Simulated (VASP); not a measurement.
# Li4F (Pm-3m) in VASP: further runs

Runs on Li4F. Level: PBE. Tasks: single point, relaxation of cell and atoms.

Everything below comes from runs of VASP 6.6.1. Logs are shortened: lines on timing, memory, paths and dates and some standing lists are left out, and cuts for length are marked.

## 1. The cell of the first run

It takes space group Pm-3m (No. 221, cubic). Conventional cell: a = 3.906 Å, b = 3.906 Å, c = 3.906 Å, α = 90.00°, β = 90.00°, γ = 90.00°. Li (site symmetry m-3m) has 12 Li at 2.76 Å as nearest neighbours. Li (site symmetry 4/mmm) is surrounded by 2 F at 1.95 Å. F (site symmetry m-3m) has 6 Li at 1.95 Å as nearest neighbours.

The cell was built by a generator and needn't be a form met in nature.

## 2. Single point, PBE (random cell by space group and Wyckoff sites (Pm-3m, No. 221))

INCAR

```
  ALGO = Normal
  EDIFF = 1E-6
  ENCUT = 520
  GGA = PE
  ISIF = 2
  ISMEAR = 0
  LASPH = T
  LCHARG = F
  LREAL = F
  LWAVE = F
  NBANDS = 18
  NELM = 80
  PREC = Accurate
  SIGMA = 0.1
```

KPOINTS

```
k-points
0
Gamma
  4 4 4
```

POSCAR

```
Li4F
1.0
    3.9059010800      0.0000000000      0.0000000000
    0.0000000000      3.9059010800      0.0000000000
    0.0000000000      0.0000000000      3.9059010800
Li F
4 1
Direct
    0.5000000000      0.5000000000      0.5000000000
    0.5000000000      0.0000000000      0.0000000000
    0.0000000000      0.5000000000      0.0000000000
    0.0000000000      0.0000000000      0.5000000000
    0.0000000000      0.0000000000      0.0000000000
```

Potentials or basis: VASP PAW PBE potentials, release 64 (Li_sv, F).

The run is started by

```sh
$ cat potpaw_PBE.64/Li_sv/POTCAR potpaw_PBE.64/F/POTCAR > POTCAR
$ mpirun -np 1 vasp_std > vasp.out
```

OUTCAR:

```text
EDIFF = 1E-6
   ENCUT = 520
   GGA = PE
   ISIF = 2
   ISMEAR = 0
   LASPH = T
   LREAL = F
   NELM = 80
   PREC = Accurate

 ion  position               nearest neighbor table
   1  0.500  0.500  0.500-
   2  0.500  0.000  0.000-   5 1.95   5 1.95
   3  0.000  0.500  0.000-   5 1.95   5 1.95
   4  0.000  0.000  0.500-   5 1.95   5 1.95
   5  0.000  0.000  0.000-   2 1.95   3 1.95   4 1.95   4 1.95   3 1.95   2 1.95

  LATTYP: Found a simple cubic cell.
 ALAT       =     3.9059010800

  Lattice vectors:

 A1 = (   3.9059010800,   0.0000000000,   0.0000000000)
 A2 = (   0.0000000000,   3.9059010800,   0.0000000000)
 A3 = (   0.0000000000,   0.0000000000,   3.9059010800)

Analysis of symmetry for initial positions (statically):
=====================================================================
 Subroutine PRICEL returns:
 Original cell was already a primitive cell.

 Routine SETGRP: Setting up the symmetry group for a
 simple cubic supercell.

 Subroutine GETGRP returns: Found 48 space group operations
[... 9 lines left out ...]

 Routine SETGRP: Setting up the symmetry group for a
 simple cubic supercell.

 Subroutine GETGRP returns: Found 48 space group operations
[... 11 lines left out ...]
                                     Primitive cell

  volume of cell :      59.5887

  direct lattice vectors                    reciprocal lattice vectors
     3.905901080  0.000000000  0.000000000     0.256022869  0.000000000  0.000000000
     0.000000000  3.905901080  0.000000000     0.000000000  0.256022869  0.000000000
     0.000000000  0.000000000  3.905901080     0.000000000  0.000000000  0.256022869

  length of vectors
     3.905901080  3.905901080  3.905901080     0.256022869  0.256022869  0.256022869

  position of ions in fractional coordinates (direct lattice)
     0.500000000  0.500000000  0.500000000
     0.500000000  0.000000000  0.000000000
     0.000000000  0.500000000  0.000000000
     0.000000000  0.000000000  0.500000000
     0.000000000  0.000000000  0.000000000

  ion indices of the primitive-cell ions
   primitive index   ion index
                 1           1
                 2           2
                 3           3
                 4           4
                 5           5

----------------------------------------------------------------------------------------

 KPOINTS: k-points

Automatic generation of k-mesh.
 Grid dimensions read from file:
 generate k-points for:    4    4    4

 Generating k-lattice:

  Cartesian coordinates                     Fractional coordinates (reciprocal lattice)
     0.064005717  0.000000000  0.000000000     0.250000000  0.000000000  0.000000000
     0.000000000  0.064005717  0.000000000     0.000000000  0.250000000  0.000000000
     0.000000000  0.000000000  0.064005717     0.000000000  0.000000000  0.250000000

  Length of vectors
     0.064005717  0.064005717  0.064005717

  Shift w.r.t. Gamma in fractional coordinates (k-lattice)
     0.000000000  0.000000000  0.000000000

 Subroutine IBZKPT returns following result:
 ===========================================

 Found     10 irreducible k-points:

 Following reciprocal coordinates:
            Coordinates               Weight
  0.000000  0.000000  0.000000      1.000000
  0.250000  0.000000  0.000000      6.000000
  0.500000  0.000000  0.000000      3.000000
  0.250000  0.250000  0.000000     12.000000
  0.500000  0.250000  0.000000     12.000000
  0.500000  0.500000  0.000000      3.000000
  0.250000  0.250000  0.250000      8.000000
  0.500000  0.250000  0.250000     12.000000
  0.500000  0.500000  0.250000      6.000000
  0.500000  0.500000  0.500000      1.000000
   k-points           NKPTS =     10   k-points in BZ     NKDIM =     10   number of bands    NBANDS=     18
   number of dos      NEDOS =    301   number of ions     NIONS =      5
   total plane-waves  NPLWV =  27000
   dimension x,y,z NGX =    30 NGY =   30 NGZ =   30
   dimension x,y,z NGXF=    60 NGYF=   60 NGZF=   60
   ions per type =               4   1
   NGX,Y,Z   is equivalent  to a cutoff of  12.77, 12.77, 12.77 a.u.
   NGXF,Y,Z  is equivalent  to a cutoff of  25.54, 25.54, 25.54 a.u.
 SYSTEM =  unknown system
   PREC   = accura    normal or accurate (medium, high low for compatibility)
   ISTART =      0    job   : 0-new  1-cont  2-samecut
   ICHARG =      2    charge: 1-file 2-atom 10-const
   ISPIN  =      1    spin polarized calculation?
   LNONCOLLINEAR =      F non collinear calculations
   LSORBIT =      F    spin-orbit coupling
   LASPH  =      T    aspherical Exc in radial PAW
   ENCUT  =  520.0 eV  38.22 Ry    6.18 a.u.   7.26  7.26  7.26*2*pi/ulx,y,z
   NELM   =     80;   NELMIN=  2; NELMDL= -5     # of ELM steps
   EDIFF  = 0.1E-05   stopping-criterion for ELM
   LREAL  =      F    real-space projection
   EDIFFG = 0.1E-04   stopping-criterion for IOM
   NSW    =      0    number of steps for IOM
   IBRION =     -1    ionic relax: 0-MD 1-quasi-New 2-CG
   NFREE  =      0    steps in history (QN), initial steepest desc. (CG)
   ISIF   =      2    stress and relaxation
   ISYM   =      2    0-nonsym 1-usesym 2-fastsym
   POTIM  = 0.5000    time-step for ionic-motion
   TEBEG  =    0.0;   TEEND  =   0.0 temperature during run
   PSTRESS=    0.0 pullay stress
   NELECT =      19.0000    total number of electrons
   NUPDOWN=      -1.0000    fix difference up-down
   EMIN   =  10.00;   EMAX   =-10.00  energy-range for DOS
   EFERMI =   0.00;   METHOD = LEGACY
   ISMEAR =     0;   SIGMA  =   0.10  broadening in eV -4-tet -1-fermi 0-gaus
   EFERMI_NEDOS =   21; number of points for ismear=-14 and -15
   IALGO  =     38    algorithm
   IMIX   =      4    mixing-type and parameters
     AMIX     =   0.40;   BMIX     =  1.00
     AMIX_MAG =   1.60;   BMIX_MAG =  1.00
  volume/ion in A,a.u.               =      11.92        80.42
  Fermi-wavevector in a.u.,A,eV,Ry     =   1.118420  2.113507 17.019018  1.250863
  Thomas-Fermi vector in A             =   2.255051
   LORBIT       =      0    0 simple, 1 ext, 2 COOP (PROOUT), +10 PAW based schemes
   GGA     = PE    functional components
   LHFCALC =     F    Hartree Fock is set to
   AEXX    =    0.0000 exact exchange contribution
   IVDW    =     0    specifies the selected vdW correction
   LEPSILON=     F    determine dielectric tensor
   LRPA    =     F    only Hartree local field effects (RPA)
 non-spin polarized calculation
 Gauss-broadening in eV      SIGMA  =   0.10
  energy-cutoff  :      520.00
  volume of cell :       59.59
 maximum number of plane-waves:      1628
 NGX is ok and might be reduce to    30
   NGX = 15   NGY = 15   NGZ = 15

 number of electron      18.9999966 magnetization

 Free energy of the ion-electron system (eV)
  ---------------------------------------------------
  ext. energy  EPLUGINS =         0.00000000
  ---------------------------------------------------
  free energy    TOTEN  =       -14.00812769 eV

  energy without entropy =      -13.98949531  energy(sigma->0) =      -13.99881150

 E-fermi :   2.6039     XC(G=0):  -8.5077

 val. band max:        2.5399942784   @ k =   0.5000   0.2500   0.2500
 cond. band min:       2.6127529174   @ k =   0.5000   0.5000   0.2500
 fundamental gap:      0.0727586391
 Fermi energy:         2.6038556985

 k-point     1 :       0.0000    0.0000    0.0000
  band No.  band energies     occupation
      1     -43.7214      2.00000
      2     -43.6500      2.00000
      3     -43.6500      2.00000
      4     -43.2018      2.00000
      5     -22.9161      2.00000
      6      -4.9198      2.00000
[... 10 lines left out ...]
     17      12.7972      0.00000
     18      14.8839      0.00000

 k-point     2 :       0.2500    0.0000    0.0000
  band No.  band energies     occupation
      1     -43.7114      2.00000
      2     -43.6583      2.00000
      3     -43.6500      2.00000
      4     -43.2024      2.00000
      5     -22.9350      2.00000
      6      -4.9000      2.00000
[... 10 lines left out ...]
     17      13.3522      0.00000
     18      14.8762      0.00000

 k-point     3 :       0.5000    0.0000    0.0000
  band No.  band energies     occupation
      1     -43.6961      2.00000
      2     -43.6721      2.00000
      3     -43.6498      2.00000
      4     -43.2030      2.00000
      5     -22.9537      2.00000
      6      -4.8803      2.00000
[... 10 lines left out ...]
     17      13.8350      0.00000
     18      15.0203      0.00000

 k-point     4 :       0.2500    0.2500    0.0000
  band No.  band energies     occupation
      1     -43.7027      2.00000
      2     -43.6606      2.00000
      3     -43.6546      2.00000
      4     -43.2028      2.00000
      5     -22.9537      2.00000
      6      -4.8631      2.00000
[... 10 lines left out ...]
     17      12.4322      0.00000
     18      13.9486      0.00000

 k-point     5 :       0.5000    0.2500    0.0000
  band No.  band energies     occupation
      1     -43.6886      2.00000
      2     -43.6715      2.00000
      3     -43.6560      2.00000
      4     -43.2031      2.00000
      5     -22.9720      2.00000
      6      -4.8087      2.00000
[... 10 lines left out ...]
     17      13.4932      0.00000
     18      14.3275      0.00000

 k-point     6 :       0.5000    0.5000    0.0000
  band No.  band energies     occupation
      1     -43.6726      2.00000
      2     -43.6710      2.00000
      3     -43.6710      2.00000
      4     -43.2035      2.00000
      5     -22.9910      2.00000
      6      -4.7765      2.00000
[... 10 lines left out ...]
     17      13.9389      0.00000
     18      14.5708      0.00000

 k-point     7 :       0.2500    0.2500    0.2500
  band No.  band energies     occupation
      1     -43.6955      2.00000
      2     -43.6604      2.00000
      3     -43.6604      2.00000
      4     -43.2030      2.00000
      5     -22.9723      2.00000
      6      -4.8272      2.00000
[... 10 lines left out ...]
     17      12.8824      0.00000
     18      13.7897      0.00000

 k-point     8 :       0.5000    0.2500    0.2500
  band No.  band energies     occupation
      1     -43.6833      2.00000
      2     -43.6711      2.00000
      3     -43.6602      2.00000
      4     -43.2031      2.00000
      5     -22.9906      2.00000
      6      -4.7491      2.00000
[... 10 lines left out ...]
     17      13.0959      0.00000
     18      15.2653      0.00000

 k-point     9 :       0.5000    0.5000    0.2500
  band No.  band energies     occupation
      1     -43.6716      2.00000
      2     -43.6708      2.00000
      3     -43.6708      2.00000
      4     -43.2032      2.00000
      5     -23.0095      2.00000
      6      -4.6787      2.00000
[... 10 lines left out ...]
     17      15.5252      0.00000
     18      16.1455      0.00000

 k-point    10 :       0.5000    0.5000    0.5000
  band No.  band energies     occupation
      1     -43.6706      2.00000
      2     -43.6706      2.00000
      3     -43.6706      2.00000
      4     -43.2030      2.00000
      5     -23.0279      2.00000
      6      -4.5801      2.00000
[... 10 lines left out ...]
     17      16.8695      0.00000
     18      16.8695      0.00000

------------------------ aborting loop because EDIFF is reached ----------------------------------------

  FORCE on cell =-STRESS in cart. coord.  units (eV):
  Direction    XX          YY          ZZ          XY          YZ          ZX
  --------------------------------------------------------------------------------------
  -------------------------------------------------------------------------------------
  Total        3.4404104      3.4404104      3.4404104     -0.0000000      0.0000000     -0.0000000
  in kB       92.5032767     92.5032767     92.5032767     -0.0000000      0.0000000     -0.0000000
  external PRESSURE =      92.5032767 kB  Pullay stress =       0.0000000 kB

 VOLUME and BASIS-vectors are now :
 -----------------------------------------------------------------------------
  energy-cutoff  :      520.00
  volume of cell :       59.59
      direct lattice vectors                 reciprocal lattice vectors
     3.905901080  0.000000000  0.000000000     0.256022869  0.000000000  0.000000000
     0.000000000  3.905901080  0.000000000     0.000000000  0.256022869  0.000000000
     0.000000000  0.000000000  3.905901080     0.000000000  0.000000000  0.256022869

 POSITION                                       TOTAL-FORCE (eV/Angst)
 -----------------------------------------------------------------------------------
      1.95295      1.95295      1.95295         0.000000      0.000000      0.000000
      1.95295      0.00000      0.00000         0.000000      0.000000      0.000000
      0.00000      1.95295      0.00000         0.000000      0.000000      0.000000
      0.00000      0.00000      1.95295         0.000000      0.000000      0.000000
      0.00000      0.00000      0.00000         0.000000      0.000000      0.000000
 -----------------------------------------------------------------------------------
    total drift:                                0.000000     -0.000000      0.000000

  FREE ENERGIE OF THE ION-ELECTRON SYSTEM (eV)
  ---------------------------------------------------
  free  energy   TOTEN  =       -14.0081276888 eV

  energy  without entropy=      -13.9894953095  energy(sigma->0) =      -13.99881150
```

Wall time 7 s (1 thread of Intel Xeon 6975P-C (Granite Rapids), shared host); peak memory 0.15 GiB.

Results:

```
Free energy            : -14.0081 eV
Band gap on the k mesh : none (metal or under the smearing width)
```

Caveat: the k mesh is coarse (spacing up to 0.40 Å⁻¹), so the values aren't converged; the cutoff is under 1.25 times the usual one of these potentials, so pressure, stress and relaxed cells hold a basis-set (Pulay) error; an odd number of electrons without spin polarisation forces a metal; a magnetic or distorted state may lie lower.

## 3. Single point, PBE (random cell by space group and Wyckoff sites (Pm-3m, No. 221))

INCAR

```
SYSTEM = Li4F
PREC = Accurate
ENCUT = 520
EDIFF = 1E-6
ISMEAR = 0
SIGMA = 0.1
LREAL = .False.
LASPH = .True.
NELM = 100
ALGO = Normal
ISIF = 2
LWAVE = .False.
LCHARG = .False.
GGA = PE
NBANDS = 18
```

KPOINTS

```
Automatic mesh
0
Gamma
  4 4 4
  0 0 0
```

POSCAR: that of step 2 with these lines changed.

```diff
@@ -2,5 +2,5 @@
 1.0
-    3.9059010800      0.0000000000      0.0000000000
-    0.0000000000      3.9059010800      0.0000000000
-    0.0000000000      0.0000000000      3.9059010800
+    4.2670661488      0.0000000000      0.0000000000
+    0.0000000000      4.2670661488      0.0000000000
+    0.0000000000      0.0000000000      4.2670661488
 Li F
```

Potentials or basis: VASP PAW PBE potentials, release 64 (Li_sv, F).

The run is started by

```sh
$ cat potpaw_PBE.64/Li_sv/POTCAR potpaw_PBE.64/F/POTCAR > POTCAR
$ mpirun -np 1 vasp_std > vasp.out
```

Run time: 5.7 s. Hardware: 1 thread of Intel Xeon 6975P-C (Granite Rapids), shared host; peak memory 0.16 GiB.

The run converged. Its results:

- Free energy: -14.4530 eV
- Band gap on the k mesh: none (metal or under the smearing width)

Levels at points of the mesh, in eV from the Fermi level:
| k point | band 5 | band 6 | band 7 | band 8 | band 9 | band 10 | band 11 | band 12 | band 13 | band 14 |
| --- | --- | --- | --- | --- | --- | --- | --- | --- | --- | --- |
| (0.00, 0.00, 0.00) | -24.64 | -6.54 | -6.54 | -6.54 | -2.80 | 2.73 | 2.73 | 2.73 | 4.72 | 4.72 |
| (0.50, 0.00, 0.00) | -24.65 | -6.57 | -6.49 | -6.49 | -1.22 | -0.76 | 3.47 | 3.47 | 4.39 | 5.44 |
| (0.50, 0.50, 0.00) | -24.66 | -6.46 | -6.46 | -6.45 | -0.67 | 0.24 | 0.24 | 2.62 | 5.44 | 5.44 |
| (0.50, 0.50, 0.50) | -24.68 | -6.37 | -6.37 | -6.37 | -0.15 | -0.15 | -0.15 | 2.98 | 4.57 | 4.82 |

Caveat: the k mesh is coarse (spacing up to 0.37 Å⁻¹), so the values aren't converged; the cutoff is under 1.25 times the usual one of these potentials, so pressure, stress and relaxed cells hold a basis-set (Pulay) error; an odd number of electrons without spin polarisation forces a metal; a magnetic or distorted state may lie lower.

## 4. Relaxation of cell and atoms, PBE (random cell by space group and Wyckoff sites (Pm-3m, No. 221))

INCAR

```
SYSTEM = Li4F
  PREC = Accurate
  ENCUT = 600
  EDIFF = 1E-6
  ISMEAR = 0
  SIGMA = 0.1
  LREAL = .False.
  LASPH = .True.
  NELM = 80
  ALGO = Normal
  ISIF = 3
  LWAVE = .False.
  LCHARG = .False.
  GGA = PE
  IBRION = 2
  NSW = 90
  EDIFFG = -0.04
```

KPOINTS is that of step 3.

POSCAR: that of step 3 with these lines changed.

```diff
@@ -2,5 +2,5 @@
 1.0
-    4.2670661488      0.0000000000      0.0000000000
-    0.0000000000      4.2670661488      0.0000000000
-    0.0000000000      0.0000000000      4.2670661488
+    3.9059010800      0.0000000000      0.0000000000
+    0.0000000000      3.9059010800      0.0000000000
+    0.0000000000      0.0000000000      3.9059010800
 Li F
```

The run is started by

```sh
$ cat potpaw_PBE.64/Li_sv/POTCAR potpaw_PBE.64/F/POTCAR > POTCAR
$ mpirun -np 1 vasp_std > vasp.out
```

It took 15 s on 1 thread of Intel Xeon 6975P-C (Granite Rapids), shared host; peak memory 0.16 GiB.

Results (log left out):

| Quantity | Value |
| --- | --- |
| Free energy | -14.4295 eV |
| Relaxed volume | 15.37 Å³/atom |
| Relaxed cell | a = 4.252 Å, b = 4.252 Å, c = 4.252 Å, α = 90.00°, β = 90.00°, γ = 90.00° |
| Space group after relaxing (to 0.05 Å) | Pm-3m (No. 221) |
| Energy gained by relaxing | 83.6 meV/atom |
| Ionic steps | 4 |
| Pressure after relaxing | 0.1 GPa |
| Band gap on the k mesh | none (metal or under the smearing width) |

The path:
```csv
step,energy change (eV),largest force (eV/Å),pressure (GPa),volume (Å³)
1,0.0000,0.0000,9.16,59.59
2,-0.2613,0.0000,4.91,65.66
3,-0.4144,0.0000,0.64,75.12
4,-0.4178,0.0000,0.06,76.87
```

Final structure:
```yaml
crystal:
  lattice:
    - [4.25188, 0.00000, 0.00000]
    - [0.00000, 4.25188, 0.00000]
    - [0.00000, 0.00000, 4.25188]
  atoms:
    - { symbol: Li, position: [0.50000, 0.50000, 0.50000] }
    - { symbol: Li, position: [0.50000, 0.00000, 0.00000] }
    - { symbol: Li, position: [0.00000, 0.50000, 0.00000] }
    - { symbol: Li, position: [0.00000, 0.00000, 0.50000] }
    - { symbol: F, position: [0.00000, 0.00000, 0.00000] }
```

Levels at points of the mesh, in eV from the Fermi level:
| k point | band 6 | band 7 | band 8 | band 9 | band 10 | band 11 | band 12 | band 13 |
| --- | --- | --- | --- | --- | --- | --- | --- | --- |
| (0.00, 0.00, 0.00) | -6.58 | -6.58 | -6.58 | -2.80 | 2.75 | 2.75 | 2.75 | 4.76 |
| (0.50, 0.00, 0.00) | -6.61 | -6.53 | -6.53 | -1.22 | -0.75 | 3.49 | 3.49 | 4.42 |
| (0.50, 0.50, 0.00) | -6.50 | -6.50 | -6.49 | -0.68 | 0.24 | 0.24 | 2.66 | 5.48 |
| (0.50, 0.50, 0.50) | -6.40 | -6.40 | -6.40 | -0.15 | -0.15 | -0.15 | 3.02 | 4.62 |

Caveat: the k mesh is coarse (spacing up to 0.40 Å⁻¹), so the values aren't converged; the cutoff is under 1.25 times the usual one of these potentials, so pressure, stress and relaxed cells hold a basis-set (Pulay) error; the volume moved by over 15 % at a fixed basis, so the end points are rough; an odd number of electrons without spin polarisation forces a metal; a magnetic or distorted state may lie lower.
